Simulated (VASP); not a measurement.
# CeAu2 (Fd-3m) in VASP: a series of runs

Runs on CeAu2. Level: r2SCAN. Tasks: single point.

Everything below comes from runs of VASP 6.6.1. Logs are shortened: lines on timing, memory, paths and dates and some standing lists are left out, and cuts for length are marked.

**1. The cell of the first run**

It takes space group Fd-3m (No. 227, cubic). Conventional cell: a = 8.296 Å, b = 8.296 Å, c = 8.296 Å, α = 90.00°, β = 90.00°, γ = 90.00°. Within 3.9 Å of Au (site symmetry -3m) lie 6 Au at 2.93 Å and 6 Ce at 3.44 Å. Within 4.5 Å of Ce (site symmetry -43m) lie 12 Au at 3.44 Å and 4 Ce at 3.59 Å.

**2. Single point, r2SCAN, collinear spin, ferromagnetic start**

Contents of POSCAR:

```
CeAu2
1.0
    0.0000000000      4.1481355100      4.1481355100
    4.1481355100      0.0000000000      4.1481355100
    4.1481355100      4.1481355100      0.0000000000
Au Ce
4 2
Direct
    0.6250000000      0.6250000000      0.6250000000
    0.1250000000      0.6250000000      0.6250000000
    0.6250000000      0.6250000000      0.1250000000
    0.6250000000      0.1250000000      0.6250000000
    0.0000000000      0.0000000000      0.0000000000
    0.2500000000      0.2500000000      0.2500000000
```

Contents of INCAR.step1:

```
PREC = Accurate
ENCUT = 520
ISMEAR = -1
SIGMA = 0.1
LREAL = False
LASPH = True
NELM = 150
ISPIN = 2
MAGMOM = -0.01 -0.01 -0.01 -0.01 1.29 1.29
LMAXMIX = 6
NBANDS = 47
GGA = PE
ALGO = Normal
EDIFF = 1E-4
LWAVE = True
LCHARG = False
```

Contents of INCAR.step2:

```
PREC = Accurate
ENCUT = 520
EDIFF = 1E-6
ISMEAR = -1
SIGMA = 0.1
LREAL = False
LASPH = True
NELM = 150
ALGO = Normal
ISIF = 2
LWAVE = False
LCHARG = False
ISPIN = 2
MAGMOM = -0.01 -0.01 -0.01 -0.01 1.29 1.29
LORBIT = 11
LMAXMIX = 6
METAGGA = R2SCAN
LMIXTAU = True
NBANDS = 47
ISTART = 1
```

Contents of KPOINTS:

```
Automatic mesh
0
Gamma
  5 5 5
```

Potentials or basis: VASP PAW PBE potentials, release 64 (Au, Ce).

The run is started by

```sh
> cat potpaw_PBE.64/Au/POTCAR potpaw_PBE.64/Ce/POTCAR > POTCAR
> cp INCAR.step1 INCAR
> mpirun -np 1 vasp_std > vasp.out
> cp INCAR.step2 INCAR
> mpirun -np 1 vasp_std > vasp.out
```

OUTCAR:

```text
PREC = Accurate
   ENCUT = 520
   EDIFF = 1E-6
   ISMEAR = -1
   LREAL = False
   LASPH = True
   NELM = 150
   ISIF = 2
   ISPIN = 2
   LORBIT = 11
   METAGGA = R2SCAN
   ISTART = 1

 ion  position               nearest neighbor table
   1  0.625  0.625  0.625-   2 2.93   3 2.93   4 2.93   3 2.93   4 2.93   2 2.93
   2  0.125  0.625  0.625-   1 2.93   3 2.93   4 2.93   1 2.93   3 2.93   4 2.93
   3  0.625  0.625  0.125-   1 2.93   1 2.93   2 2.93   4 2.93   4 2.93   2 2.93
   4  0.625  0.125  0.625-   1 2.93   3 2.93   1 2.93   2 2.93   3 2.93   2 2.93
   5  0.000  0.000  0.000-
   6  0.250  0.250  0.250-

  LATTYP: Found a face centered cubic cell.
 ALAT       =     8.2962710200

  Lattice vectors:

 A1 = (   0.0000000000,   4.1481355100,   4.1481355100)
 A2 = (   4.1481355100,   0.0000000000,   4.1481355100)
 A3 = (   4.1481355100,   4.1481355100,   0.0000000000)

Analysis of symmetry for initial positions (statically):
=====================================================================
 Subroutine PRICEL returns:
 Original cell was already a primitive cell.

 Routine SETGRP: Setting up the symmetry group for a
 face centered cubic supercell.

 Subroutine GETGRP returns: Found 48 space group operations
 (whereof 24 operations were pure point group operations)
 out of a pool of 48 trial point group operations.

The static configuration has the point symmetry T_d .
 The point group associated with its full space group is O_h .

Analysis of symmetry for dynamics (positions and initial velocities):
=====================================================================
 Subroutine PRICEL returns:
 Original cell was already a primitive cell.

 Routine SETGRP: Setting up the symmetry group for a
 face centered cubic supercell.

 Subroutine GETGRP returns: Found 48 space group operations
 (whereof 24 operations were pure point group operations)
 out of a pool of 48 trial point group operations.

The dynamic configuration has the point symmetry T_d .
 The point group associated with its full space group is O_h .

Analysis of structural, dynamic, and magnetic symmetry:
=====================================================================
 Subroutine PRICEL returns:
 Original cell was already a primitive cell.

 Routine SETGRP: Setting up the symmetry group for a
 face centered cubic supercell.

 Subroutine GETGRP returns: Found 48 space group operations
 (whereof 24 operations were pure point group operations)
 out of a pool of 48 trial point group operations.

The overall configuration has the point symmetry T_d .
 The point group associated with its full space group is O_h .

 Subroutine INISYM returns: Found 48 space group operations
 (whereof 24 operations are pure point group operations),
 and found     1 'primitive' translations

----------------------------------------------------------------------------------------

                                     Primitive cell

  volume of cell :     142.7542

  direct lattice vectors                    reciprocal lattice vectors
     0.000000000  4.148135510  4.148135510    -0.120536082  0.120536082  0.120536082
     4.148135510  0.000000000  4.148135510     0.120536082 -0.120536082  0.120536082
     4.148135510  4.148135510  0.000000000     0.120536082  0.120536082 -0.120536082

  length of vectors
     5.866349497  5.866349497  5.866349497     0.208774617  0.208774617  0.208774617

  position of ions in fractional coordinates (direct lattice)
     0.625000000  0.625000000  0.625000000
     0.125000000  0.625000000  0.625000000
     0.625000000  0.625000000  0.125000000
     0.625000000  0.125000000  0.625000000
     0.000000000  0.000000000  0.000000000
     0.250000000  0.250000000  0.250000000

  ion indices of the primitive-cell ions
   primitive index   ion index
                 1           1
                 2           2
                 3           3
                 4           4
                 5           5
                 6           6

----------------------------------------------------------------------------------------

 KPOINTS: Automatic mesh

Automatic generation of k-mesh.
 Grid dimensions read from file:
 generate k-points for:    5    5    5

 Generating k-lattice:

  Cartesian coordinates                     Fractional coordinates (reciprocal lattice)
    -0.024107216  0.024107216  0.024107216     0.200000000  0.000000000  0.000000000
     0.024107216 -0.024107216  0.024107216     0.000000000  0.200000000  0.000000000
     0.024107216  0.024107216 -0.024107216     0.000000000  0.000000000  0.200000000

  Length of vectors
     0.041754923  0.041754923  0.041754923

  Shift w.r.t. Gamma in fractional coordinates (k-lattice)
     0.000000000  0.000000000  0.000000000

 Subroutine IBZKPT returns following result:
 ===========================================

 Found     10 irreducible k-points:

 Following reciprocal coordinates:
            Coordinates               Weight
  0.000000  0.000000  0.000000      1.000000
  0.200000  0.000000  0.000000      8.000000
  0.400000  0.000000  0.000000      8.000000
  0.200000  0.200000  0.000000      6.000000
  0.400000  0.200000  0.000000     24.000000
 -0.400000  0.200000  0.000000     24.000000
 -0.200000  0.200000  0.000000     12.000000
  0.400000  0.400000  0.000000      6.000000
 -0.400000  0.400000  0.000000     12.000000
 -0.400000  0.400000  0.200000     24.000000
   k-points           NKPTS =     10   k-points in BZ     NKDIM =     10   number of bands    NBANDS=     47
   number of dos      NEDOS =    301   number of ions     NIONS =      6
   total plane-waves  NPLWV = 110592
   dimension x,y,z NGX =    48 NGY =   48 NGZ =   48
   dimension x,y,z NGXF=    96 NGYF=   96 NGZF=   96
   ions per type =               4   2
   NGX,Y,Z   is equivalent  to a cutoff of  13.60, 13.60, 13.60 a.u.
   NGXF,Y,Z  is equivalent  to a cutoff of  27.21, 27.21, 27.21 a.u.
 SYSTEM =  unknown system
   PREC   = accura    normal or accurate (medium, high low for compatibility)
   ISTART =      1    job   : 0-new  1-cont  2-samecut
   ICHARG =      0    charge: 1-file 2-atom 10-const
   ISPIN  =      2    spin polarized calculation?
   LNONCOLLINEAR =      F non collinear calculations
   LSORBIT =      F    spin-orbit coupling
   LASPH  =      T    aspherical Exc in radial PAW
   ENCUT  =  520.0 eV  38.22 Ry    6.18 a.u.  10.91 10.91 10.91*2*pi/ulx,y,z
   NELM   =    150;   NELMIN=  2; NELMDL=  0     # of ELM steps
   EDIFF  = 0.1E-05   stopping-criterion for ELM
   LREAL  =      F    real-space projection
[... 7 lines left out ...]
   TEBEG  =    0.0;   TEEND  =   0.0 temperature during run
   PSTRESS=    0.0 pullay stress
   NELECT =      68.0000    total number of electrons
   NUPDOWN=      -1.0000    fix difference up-down
   EMIN   =  10.00;   EMAX   =-10.00  energy-range for DOS
   EFERMI =   0.00;   METHOD = LEGACY
   ISMEAR =    -1;   SIGMA  =   0.10  broadening in eV -4-tet -1-fermi 0-gaus
   EFERMI_NEDOS =   21; number of points for ismear=-14 and -15
   IALGO  =     38    algorithm
   IMIX   =      4    mixing-type and parameters
     AMIX     =   0.40;   BMIX     =  1.00
     AMIX_MAG =   1.60;   BMIX_MAG =  1.00
  volume/ion in A,a.u.               =      23.79       160.56
  Fermi-wavevector in a.u.,A,eV,Ry     =   1.278542  2.416093 22.241017  1.634669
  Thomas-Fermi vector in A             =   2.411078
   LORBIT       =     11    0 simple, 1 ext, 2 COOP (PROOUT), +10 PAW based schemes
   METAGGA = R2SCAN    functional components
   LHFCALC =     F    Hartree Fock is set to
   AEXX    =    0.0000 exact exchange contribution
   IVDW    =     0    specifies the selected vdW correction
   LEPSILON=     F    determine dielectric tensor
   LRPA    =     F    only Hartree local field effects (RPA)
 spin polarized calculation
  energy-cutoff  :      520.00
  volume of cell :      142.75
 maximum number of plane-waves:      3863
 NGX is ok and might be reduce to    48
   NGX = 21   NGY = 21   NGZ = 21

 number of electron      68.0000006 magnetization       2.5797092

 Free energy of the ion-electron system (eV)
  ---------------------------------------------------
  ext. energy  EPLUGINS =         0.00000000
  ---------------------------------------------------
  free energy    TOTEN  =      -266.76430216 eV

  energy without entropy =     -266.25412651  energy(sigma->0) =     -266.50921434

 E-fermi :   7.8715     XC(G=0): -11.9457

 val. band max:        7.8711977756   @ k =   0.4000   0.4000   0.0000
 cond. band min:       7.8721095151   @ k =  -0.2000   0.2000   0.0000
 fundamental gap:      0.0009117395
 Fermi energy:         7.8715344505

 spin component 1

 k-point     1 :       0.0000    0.0000    0.0000
  band No.  band energies     occupation
      1     -28.7096      1.00000
      2     -28.5425      1.00000
      3     -11.2286      1.00000
      4     -11.2286      1.00000
      5     -11.2286      1.00000
      6     -10.7741      1.00000
[... 38 lines left out ...]
     45       8.2880      0.01529
     46       8.3756      0.00643

 k-point     2 :       0.2000    0.0000    0.0000
  band No.  band energies     occupation
      1     -28.6978      1.00000
      2     -28.5541      1.00000
      3     -11.2447      1.00000
      4     -11.2447      1.00000
      5     -11.2263      1.00000
      6     -10.7857      1.00000
[... 384 lines left out ...]
 k-point    10 :      -0.4000    0.4000    0.2000
  band No.  band energies     occupation
      1     -28.6470      1.00000
      2     -28.6054      1.00000
      3     -11.3434      1.00000
      4     -11.3156      1.00000
      5     -11.0767      1.00000
      6     -10.9348      1.00000
[... 38 lines left out ...]
     45       8.3174      0.01145
     46       8.3343      0.00969
 Fermi energy:         7.8715344505

 spin component 2

 k-point     1 :       0.0000    0.0000    0.0000
  band No.  band energies     occupation
      1     -28.0814      1.00000
      2     -27.9154      1.00000
      3     -10.6910      1.00000
      4     -10.6910      1.00000
      5     -10.6910      1.00000
      6     -10.2523      1.00000
[... 38 lines left out ...]
     45       8.9978      0.00001
     46       9.1088      0.00000

 k-point     2 :       0.2000    0.0000    0.0000
  band No.  band energies     occupation
      1     -28.0696      1.00000
      2     -27.9268      1.00000
      3     -10.7073      1.00000
      4     -10.7073      1.00000
      5     -10.6908      1.00000
      6     -10.2627      1.00000
[... 384 lines left out ...]
 k-point    10 :      -0.4000    0.4000    0.2000
  band No.  band energies     occupation
      1     -28.0191      1.00000
      2     -27.9778      1.00000
      3     -10.8094      1.00000
      4     -10.7801      1.00000
      5     -10.5452      1.00000
      6     -10.4072      1.00000
[... 38 lines left out ...]
     45       9.1722      0.00000
     46       9.2526      0.00000
 [bands above 46 left out]

------------------------ aborting loop because EDIFF is reached ----------------------------------------

  FORCE on cell =-STRESS in cart. coord.  units (eV):
  Direction    XX          YY          ZZ          XY          YZ          ZX
  --------------------------------------------------------------------------------------
  -------------------------------------------------------------------------------------
  Total       -6.3515981     -6.3515981     -6.3515981      0.0000000      0.0000000     -0.0000000
  in kB      -71.2860891    -71.2860891    -71.2860891      0.0000000      0.0000000     -0.0000000
  external PRESSURE =     -71.2860891 kB  Pullay stress =       0.0000000 kB

 VOLUME and BASIS-vectors are now :
 -----------------------------------------------------------------------------
  energy-cutoff  :      520.00
  volume of cell :      142.75
      direct lattice vectors                 reciprocal lattice vectors
     0.000000000  4.148135510  4.148135510    -0.120536082  0.120536082  0.120536082
     4.148135510  0.000000000  4.148135510     0.120536082 -0.120536082  0.120536082
     4.148135510  4.148135510  0.000000000     0.120536082  0.120536082 -0.120536082

 POSITION                                       TOTAL-FORCE (eV/Angst)
 -----------------------------------------------------------------------------------
      5.18517      5.18517      5.18517         0.000000      0.000000     -0.000000
      5.18517      3.11110      3.11110         0.000000      0.000000      0.000000
      3.11110      3.11110      5.18517         0.000000      0.000000     -0.000000
      3.11110      5.18517      3.11110         0.000000      0.000000     -0.000000
      0.00000      0.00000      0.00000        -0.000000     -0.000000     -0.000000
      2.07407      2.07407      2.07407         0.000000      0.000000      0.000000
 -----------------------------------------------------------------------------------
    total drift:                                0.000000      0.000000     -0.000000

  FREE ENERGIE OF THE ION-ELECTRON SYSTEM (eV)
  ---------------------------------------------------
  free  energy   TOTEN  =      -266.7643021623 eV

  energy  without entropy=     -266.2541265103  energy(sigma->0) =     -266.50921434

 total charge

# of ion       s       p       d       f       tot
--------------------------------------------------
    1        0.636   0.341   8.668   0.000   9.644
    2        0.636   0.341   8.668   0.000   9.644
    3        0.636   0.341   8.668   0.000   9.644
    4        0.636   0.341   8.668   0.000   9.644
    5        2.117   5.708   0.672   1.107   9.604
    6        2.117   5.708   0.672   1.107   9.604
--------------------------------------------------
tot          6.778  12.778  36.015   2.214  57.785

 magnetization (x)

# of ion       s       p       d       f       tot
--------------------------------------------------
    1       -0.010   0.010  -0.002   0.000  -0.002
    2       -0.010   0.010  -0.002   0.000  -0.002
    3       -0.010   0.010  -0.002   0.000  -0.002
    4       -0.010   0.010  -0.002   0.000  -0.002
    5        0.008  -0.010   0.122   0.963   1.084
    6        0.008  -0.010   0.122   0.963   1.084
--------------------------------------------------
tot         -0.024   0.020   0.237   1.927   2.159
```

Wall time 13 min (1 thread of Intel Xeon 6975P-C (Granite Rapids), shared host); peak memory 0.5 GiB.

Results:

- Free energy: -266.7643 eV
- Pressure: -7.1 GPa
- Net moment: 2.58 μB per cell
- Site moments: Au -0.00; Ce +1.08 μB
- Valence electrons inside the program's atomic spheres: Au 9.64; Ce 9.60

Levels at points of the mesh, in eV from the Fermi level:
Spin up:
```csv
k point,band 32,band 33,band 34,band 35,band 36,band 37
"(0.00, 0.00, 0.00)",-0.51,-0.51,-0.51,-0.22,-0.04,0.08
```
Spin down:
```tsv
k point	band 30	band 31	band 32	band 33	band 34	band 35	band 36	band 37
(0.00, 0.00, 0.00)	-1.12	-1.12	-0.25	-0.25	-0.25	-0.01	0.86	0.86
```

Caveat: the magnetic or orbital state may not be the lowest; the cell stands under tension; the PAW data sets were made with another functional, which shifts forces and pressure a little; spin-orbit coupling is left out, which moves the levels of the heavy elements; semilocal functionals describe open f shells poorly, which spoils levels, moments and volumes. The state reached can hang on the start; a lower one may exist.

(Continued in part 2 of 2.)
